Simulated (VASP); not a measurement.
Here is a VASP 6.6.1 calculation.

Contents of INCAR:

```
ALGO = Fast
EDIFF = 1E-7
ENCUT = 520
GGA = PS
ISIF = 2
ISMEAR = 0
ISPIN = 2
LASPH = T
LCHARG = F
LDAU = T
LDAUJ = 0 0
LDAUL = 2 -1
LDAUPRINT = 1
LDAUTYPE = 2
LDAUU = 4 0
LMAXMIX = 4
LORBIT = 11
LREAL = F
LWAVE = F
MAGMOM = 4 -2 0 0 0 0
NELM = 120
PREC = Accurate
SIGMA = 0.05
```

The input KPOINTS:

```
k-points
0
Gamma
  5 5 5
```

POSCAR

```
MnBr2
1.0
    3.3434817800      3.3434817800      6.6869635600
    3.3434817800     -3.3434817800      0.0000000000
    3.3434817800      3.3434817800      0.0000000000
Mn Br
2 4
Direct
    0.0000000000      0.0000000000      0.0000000000
    0.5000000000      0.5000000000      0.0000000000
    0.2500000000      0.0000000000      0.2500000000
    0.7500000000      0.5000000000      0.2500000000
    0.7500000000      0.0000000000      0.7500000000
    0.2500000000      0.5000000000      0.7500000000
```

Potentials or basis: VASP PAW PBE potentials, release 64 (Mn_pv, Br).

Launch:

```console
$ cat potpaw_PBE.64/Mn_pv/POTCAR potpaw_PBE.64/Br/POTCAR > POTCAR
$ mpirun -np 1 vasp_std > vasp.out
```

(1) What does it give for the band gap on the k mesh?

(2) Predict the net moment.

(3) What does it give for the site moments?

(4) Estimate the pressure.

Answers

(1) 1.66 eV.

(2) 0.00 μB per cell.

(3) Mn +4.62, -4.62; Br -0.00 μB.

(4) 0.8 GPa.

Caveat: the PAW data sets were made with another functional, which shifts forces and pressure a little; an odd mesh through Γ misses points on the zone boundary, where band edges often lie.

The PBEsol+U single point behind this (6 atoms in its input) took 1.9 min of wall time on one MPI rank of Intel Xeon 6975P-C (Granite Rapids). The host was shared with other jobs, which can slow a run.
